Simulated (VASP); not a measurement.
# TaO2 (P-3m1) in VASP: notebook

Runs on TaO2. Level: r2SCAN. Tasks: single point.

Everything below comes from runs of VASP 6.6.1. Logs are shortened: lines on timing, memory, paths and dates and some standing lists are left out, and cuts for length are marked.

**1. The cell of the first run**

The structure is trigonal, space group P-3m1 (No. 164). Conventional cell: a = 3.058 Å, b = 3.058 Å, c = 4.866 Å, α = 90.00°, β = 90.00°, γ = 120.00°. Ta (site symmetry -3m) has 6 O at 2.07 Å within 2.7 Å. Within 2.8 Å of O (site symmetry 3m) lie 3 Ta at 2.07 Å and 3 O at 2.79 Å.

**2. Single point, r2SCAN, collinear spin, ferromagnetic start**

Contents of POSCAR:

```
TaO2
1.0
    3.0581142731      0.0000000000      0.0000000000
   -1.5290571365      2.6484046482      0.0000000000
    0.0000000000      0.0000000000      4.8659074844
Ta O
1 2
Direct
    0.0000000000      0.0000000000      0.0000000000
    0.3333333333      0.6666666667      0.2215345398
    0.6666666667      0.3333333333      0.7784654602
```

Contents of INCAR.step1:

```
  PREC = Accurate
  ENCUT = 520
  ISMEAR = 0
  SIGMA = 0.1
  LREAL = F
  LASPH = T
  NELM = 150
  ISPIN = 2
  MAGMOM = 0.53 0.23 0.23
  NUPDOWN = 1.5
  LMAXMIX = 4
  NBANDS = 22
  GGA = PE
  ALGO = Normal
  EDIFF = 1E-4
  LWAVE = T
  LCHARG = F
```

Contents of INCAR.step2:

```
  PREC = Accurate
  ENCUT = 520
  EDIFF = 1E-6
  ISMEAR = 0
  SIGMA = 0.1
  LREAL = F
  LASPH = T
  NELM = 150
  ALGO = Normal
  ISIF = 2
  LWAVE = F
  LCHARG = F
  ISPIN = 2
  MAGMOM = 0.53 0.23 0.23
  LORBIT = 11
  NUPDOWN = 1.5
  LMAXMIX = 4
  METAGGA = R2SCAN
  LMIXTAU = T
  NBANDS = 22
  ISTART = 1
```

Contents of KPOINTS:

```
Automatic mesh
0
Gamma
  18 18 10
```

Potentials or basis: VASP PAW PBE potentials, release 64 (Ta_pv, O).

Launch:

```bash
> cat potpaw_PBE.64/Ta_pv/POTCAR potpaw_PBE.64/O/POTCAR > POTCAR
> cp INCAR.step1 INCAR
> mpirun -np 1 vasp_std > vasp.out
> cp INCAR.step2 INCAR
> mpirun -np 1 vasp_std > vasp.out
```

OUTCAR:

```text
PREC = Accurate
   ENCUT = 520
   EDIFF = 1E-6
   ISMEAR = 0
   LREAL = F
   LASPH = T
   NELM = 150
   ISIF = 2
   ISPIN = 2
   LORBIT = 11
   NUPDOWN = 1.5
   METAGGA = R2SCAN
   ISTART = 1

 ion  position               nearest neighbor table
   1  0.000  0.000  0.000-   2 2.07   3 2.07   2 2.07   3 2.07   3 2.07   2 2.07
   2  0.333  0.667  0.222-   1 2.07   1 2.07   1 2.07
   3  0.667  0.333  0.778-   1 2.07   1 2.07   1 2.07

  LATTYP: Found a hexagonal cell.
 ALAT       =     3.0581142731
 C/A-ratio  =     1.5911463895

  Lattice vectors:

 A1 = (   3.0581142731,   0.0000000000,   0.0000000000)
 A2 = (  -1.5290571365,   2.6484046482,   0.0000000000)
 A3 = (   0.0000000000,   0.0000000000,   4.8659074844)

Analysis of symmetry for initial positions (statically):
=====================================================================
 Subroutine PRICEL returns:
 Original cell was already a primitive cell.

 Routine SETGRP: Setting up the symmetry group for a
 hexagonal supercell.

 Subroutine GETGRP returns: Found 12 space group operations
 (whereof 12 operations were pure point group operations)
 out of a pool of 24 trial point group operations.

The static configuration has the point symmetry D_3d.

Analysis of symmetry for dynamics (positions and initial velocities):
=====================================================================
 Subroutine PRICEL returns:
 Original cell was already a primitive cell.

 Routine SETGRP: Setting up the symmetry group for a
 hexagonal supercell.

 Subroutine GETGRP returns: Found 12 space group operations
 (whereof 12 operations were pure point group operations)
 out of a pool of 24 trial point group operations.

The dynamic configuration has the point symmetry D_3d.

Analysis of structural, dynamic, and magnetic symmetry:
=====================================================================
 Subroutine PRICEL returns:
 Original cell was already a primitive cell.

 Routine SETGRP: Setting up the symmetry group for a
 hexagonal supercell.

 Subroutine GETGRP returns: Found 12 space group operations
 (whereof 12 operations were pure point group operations)
 out of a pool of 24 trial point group operations.

The overall configuration has the point symmetry D_3d.

 Subroutine INISYM returns: Found 12 space group operations
 (whereof 12 operations are pure point group operations),
 and found     1 'primitive' translations

----------------------------------------------------------------------------------------

                                     Primitive cell

  volume of cell :      39.4096

  direct lattice vectors                    reciprocal lattice vectors
     3.058114273  0.000000000  0.000000000     0.326998899  0.188792902  0.000000000
    -1.529057137  2.648404648  0.000000000     0.000000000  0.377585805  0.000000000
     0.000000000  0.000000000  4.865907484     0.000000000  0.000000000  0.205511511

  length of vectors
     3.058114273  3.058114273  4.865907484     0.377585805  0.377585805  0.205511511

  position of ions in fractional coordinates (direct lattice)
     0.000000000  0.000000000  0.000000000
     0.333333333  0.666666667  0.221534540
     0.666666667  0.333333333  0.778465460

  ion indices of the primitive-cell ions
   primitive index   ion index
                 1           1
                 2           2
                 3           3

----------------------------------------------------------------------------------------

 KPOINTS: Automatic mesh

Automatic generation of k-mesh.
 Grid dimensions read from file:
 generate k-points for:   18   18   10

 Generating k-lattice:

  Cartesian coordinates                     Fractional coordinates (reciprocal lattice)
     0.018166605  0.010488495  0.000000000     0.055555556  0.000000000  0.000000000
     0.000000000  0.020976989  0.000000000     0.000000000  0.055555556  0.000000000
     0.000000000  0.000000000  0.020551151     0.000000000  0.000000000  0.100000000

  Length of vectors
     0.020976989  0.020976989  0.020551151

  Shift w.r.t. Gamma in fractional coordinates (k-lattice)
     0.000000000  0.000000000  0.000000000

 Subroutine IBZKPT returns following result:
 ===========================================

 Found    330 irreducible k-points:

 Following reciprocal coordinates:
            Coordinates               Weight
  0.000000  0.000000  0.000000      1.000000
  0.055556 -0.000000  0.000000      6.000000
  0.111111 -0.000000  0.000000      6.000000
  0.166667 -0.000000  0.000000      6.000000
  0.222222 -0.000000  0.000000      6.000000
  0.277778  0.000000  0.000000      6.000000
[... 16 lines left out ...]
  0.333333  0.111111  0.000000     12.000000
  0.388889  0.111111  0.000000     12.000000
 [... further k-points ...]
   k-points           NKPTS =    330   k-points in BZ     NKDIM =    330   number of bands    NBANDS=     22
   number of dos      NEDOS =    301   number of ions     NIONS =      3
   total plane-waves  NPLWV =  20736
   dimension x,y,z NGX =    24 NGY =   24 NGZ =   36
   dimension x,y,z NGXF=    48 NGYF=   48 NGZF=   72
   ions per type =               1   2
   NGX,Y,Z   is equivalent  to a cutoff of  13.05, 13.05, 12.30 a.u.
   NGXF,Y,Z  is equivalent  to a cutoff of  26.09, 26.09, 24.60 a.u.
 SYSTEM =  unknown system
   PREC   = accura    normal or accurate (medium, high low for compatibility)
   ISTART =      1    job   : 0-new  1-cont  2-samecut
   ICHARG =      0    charge: 1-file 2-atom 10-const
   ISPIN  =      2    spin polarized calculation?
   LNONCOLLINEAR =      F non collinear calculations
   LSORBIT =      F    spin-orbit coupling
   LASPH  =      T    aspherical Exc in radial PAW
   ENCUT  =  520.0 eV  38.22 Ry    6.18 a.u.   5.69  5.69  9.05*2*pi/ulx,y,z
   NELM   =    150;   NELMIN=  2; NELMDL=  0     # of ELM steps
   EDIFF  = 0.1E-05   stopping-criterion for ELM
   LREAL  =      F    real-space projection
   EDIFFG = 0.1E-04   stopping-criterion for IOM
   NSW    =      0    number of steps for IOM
   IBRION =     -1    ionic relax: 0-MD 1-quasi-New 2-CG
   NFREE  =      0    steps in history (QN), initial steepest desc. (CG)
   ISIF   =      2    stress and relaxation
   ISYM   =      2    0-nonsym 1-usesym 2-fastsym
   POTIM  = 0.5000    time-step for ionic-motion
   TEBEG  =    0.0;   TEEND  =   0.0 temperature during run
   PSTRESS=    0.0 pullay stress
   NELECT =      23.0000    total number of electrons
   NUPDOWN=       1.5000    fix difference up-down
   EMIN   =  10.00;   EMAX   =-10.00  energy-range for DOS
   EFERMI =   0.00;   METHOD = LEGACY
   ISMEAR =     0;   SIGMA  =   0.10  broadening in eV -4-tet -1-fermi 0-gaus
   EFERMI_NEDOS =   21; number of points for ismear=-14 and -15
   IALGO  =     38    algorithm
   IMIX   =      4    mixing-type and parameters
     AMIX     =   0.40;   BMIX     =  1.00
     AMIX_MAG =   1.60;   BMIX_MAG =  1.00
  volume/ion in A,a.u.               =      13.14        88.65
  Fermi-wavevector in a.u.,A,eV,Ry     =   1.368097  2.585328 25.465871  1.871689
  Thomas-Fermi vector in A             =   2.494091
   LORBIT       =     11    0 simple, 1 ext, 2 COOP (PROOUT), +10 PAW based schemes
   METAGGA = R2SCAN    functional components
   LHFCALC =     F    Hartree Fock is set to
   AEXX    =    0.0000 exact exchange contribution
   IVDW    =     0    specifies the selected vdW correction
   LEPSILON=     F    determine dielectric tensor
   LRPA    =     F    only Hartree local field effects (RPA)
 spin polarized calculation
 Gauss-broadening in eV      SIGMA  =   0.10
  energy-cutoff  :      520.00
  volume of cell :       39.41
 maximum number of plane-waves:      1087
 NGX is ok and might be reduce to    24
   NGX = 11   NGY = 11   NGZ = 19

 number of electron      22.9999998 magnetization       1.4999999

 Free energy of the ion-electron system (eV)
  ---------------------------------------------------
  ext. energy  EPLUGINS =         0.00000000
  ---------------------------------------------------
  free energy    TOTEN  =       -66.74198712 eV

  energy without entropy =      -66.73346881  energy(sigma->0) =      -66.73772796

 E-fermi :   0.1341     XC(G=0): -11.2827

 val. band max:        5.1347973833   @ k =   0.2222   0.1667   0.4000
 cond. band min:       0.1341097041   @ k =   0.2222  -0.0000   0.3000
 fundamental gap:     -5.0006876792
 Fermi energy:         5.1383277222

 spin component 1

 k-point     1 :       0.0000    0.0000    0.0000
  band No.  band energies     occupation
      1     -33.3725      1.00000
      2     -32.9978      1.00000
      3     -32.9978      1.00000
      4     -18.5418      1.00000
      5     -16.5962      1.00000
      6      -4.5803      1.00000
[... 14 lines left out ...]
     21      20.7214      0.00000
     22      21.3546      0.00000

 k-point     2 :       0.0556   -0.0000    0.0000
  band No.  band energies     occupation
      1     -33.3662      1.00000
      2     -33.0272      1.00000
      3     -33.0033      1.00000
      4     -18.4897      1.00000
      5     -16.6293      1.00000
      6      -4.5211      1.00000
[... 14 lines left out ...]
     21      20.7941      0.00000
     22      21.0253      0.00000

 k-point     3 :       0.1111   -0.0000    0.0000
  band No.  band energies     occupation
      1     -33.3484      1.00000
      2     -33.1106      1.00000
      3     -33.0193      1.00000
      4     -18.3416      1.00000
      5     -16.7222      1.00000
      6      -4.3534      1.00000
[... 14 lines left out ...]
     21      20.1779      0.00000
     22      21.0947      0.00000
[... 476 lines left out ...]
 k-point    23 :       0.3333    0.1111    0.0000
  band No.  band energies     occupation
      1     -33.7738      1.00000
      2     -33.2256      1.00000
      3     -33.1714      1.00000
      4     -17.6351      1.00000
      5     -16.8594      1.00000
      6      -4.3085      1.00000
[... 14 lines left out ...]
     21      17.0122      0.00000
     22      19.2089      0.00000

 k-point    24 :       0.3889    0.1111    0.0000
  band No.  band energies     occupation
      1     -33.8361      1.00000
      2     -33.2431      1.00000
      3     -33.1568      1.00000
      4     -17.7013      1.00000
      5     -16.7273      1.00000
      6      -4.5391      1.00000
[... 14 lines left out ...]
     21      17.2947      0.00000
     22      18.8576      0.00000

 [... further k-points ...]

 spin component 2

 k-point     1 :       0.0000    0.0000    0.0000
  band No.  band energies     occupation
      1     -32.5819      1.00000
      2     -32.3246      1.00000
      3     -32.3246      1.00000
      4     -18.1344      1.00000
      5     -16.1725      1.00000
      6      -3.8756      1.00000
[... 14 lines left out ...]
     21      21.5898      0.00000
     22      21.9682      0.00000

 k-point     2 :       0.0556   -0.0000    0.0000
  band No.  band energies     occupation
      1     -32.5755      1.00000
      2     -32.3538      1.00000
      3     -32.3300      1.00000
      4     -18.0820      1.00000
      5     -16.2062      1.00000
      6      -3.8167      1.00000
[... 14 lines left out ...]
     21      21.5820      0.00000
     22      21.7096      0.00000

 k-point     3 :       0.1111   -0.0000    0.0000
  band No.  band energies     occupation
      1     -32.5574      1.00000
      2     -32.4367      1.00000
      3     -32.3456      1.00000
      4     -17.9328      1.00000
      5     -16.3006      1.00000
      6      -3.6532      1.00000
[... 14 lines left out ...]
     21      20.7771      0.00000
     22      21.9585      0.00000
[... 476 lines left out ...]
 k-point    23 :       0.3333    0.1111    0.0000
  band No.  band energies     occupation
      1     -33.0966      1.00000
      2     -32.5462      1.00000
      3     -32.3786      1.00000
      4     -17.2271      1.00000
      5     -16.4363      1.00000
      6      -3.7606      1.00000
[... 14 lines left out ...]
     21      17.6348      0.00000
     22      19.9109      0.00000

 k-point    24 :       0.3889    0.1111    0.0000
  band No.  band energies     occupation
      1     -33.1585      1.00000
      2     -32.5658      1.00000
      3     -32.3612      1.00000
      4     -17.2948      1.00000
      5     -16.3021      1.00000
      6      -3.9904      1.00000
[... 14 lines left out ...]
     21      17.8918      0.00000
     22      19.6527      0.00000

 [... further k-points ...]

------------------------ aborting loop because EDIFF is reached ----------------------------------------

  FORCE on cell =-STRESS in cart. coord.  units (eV):
  Direction    XX          YY          ZZ          XY          YZ          ZX
  --------------------------------------------------------------------------------------
  -------------------------------------------------------------------------------------
  Total        2.3892365      2.3892365      0.5313603      0.0000000     -0.0000000      0.0000000
  in kB       97.1332298     97.1332298     21.6021886      0.0000000     -0.0000000      0.0000000
  external PRESSURE =      71.9562161 kB  Pullay stress =       0.0000000 kB

 VOLUME and BASIS-vectors are now :
 -----------------------------------------------------------------------------
  energy-cutoff  :      520.00
  volume of cell :       39.41
      direct lattice vectors                 reciprocal lattice vectors
     3.058114273  0.000000000  0.000000000     0.326998899  0.188792902  0.000000000
    -1.529057137  2.648404648  0.000000000     0.000000000  0.377585805  0.000000000
     0.000000000  0.000000000  4.865907484     0.000000000  0.000000000  0.205511511

 POSITION                                       TOTAL-FORCE (eV/Angst)
 -----------------------------------------------------------------------------------
      0.00000      0.00000      0.00000        -0.000000      0.000000      0.000000
     -0.00000      1.76560      1.07797        -0.000000     -0.000000      0.374446
      1.52906      0.88280      3.78794         0.000000      0.000000     -0.374446
 -----------------------------------------------------------------------------------
    total drift:                                0.000000     -0.000000      0.000000

  FREE ENERGIE OF THE ION-ELECTRON SYSTEM (eV)
  ---------------------------------------------------
  free  energy   TOTEN  =       -66.7419871210 eV

  energy  without entropy=      -66.7334688053  energy(sigma->0) =      -66.73772796

 total charge

# of ion       s       p       d       tot
------------------------------------------
    1        0.308   6.263   2.331   8.901
    2        1.578   3.479   0.000   5.058
    3        1.578   3.479   0.000   5.058
--------------------------------------------------
tot          3.464  13.221   2.331  19.017

 magnetization (x)

# of ion       s       p       d       tot
------------------------------------------
    1        0.013   0.003   0.836   0.852
    2        0.005   0.176   0.000   0.181
    3        0.005   0.176   0.000   0.181
--------------------------------------------------
tot          0.023   0.356   0.836   1.215
```

Run time: 35 min. Hardware: 1 thread of Oxide Virtual Turin-like, shared host; peak memory 0.46 GiB.

What came out:

| Quantity | Value |
| --- | --- |
| Free energy | -66.7420 eV |
| Pressure | 7.2 GPa |
| Largest force | 0.374 eV/Å |
| Net moment | 1.50 μB per cell |
| Site moments | Ta +0.85; O +0.18 μB |
| Valence electrons inside the program's atomic spheres | Ta 8.90; O 5.06 |

Forces on the atoms (eV/Å):
```
Ta   0.000  0.000  0.000
O    0.000  0.000  0.374
O    0.000  0.000 -0.374
```

Stress tensor (GPa, compression positive):
```
9.71 0.00 0.00
0.00 9.71 0.00
0.00 0.00 2.16
```

Caveat: the cell stands under pressure; the PAW data sets were made with another functional, which shifts forces and pressure a little; spin-orbit coupling is left out, which moves the levels of the heavy elements; the total moment is fixed, so each spin has its own Fermi level.

(Part 1 of 2 ends here.)
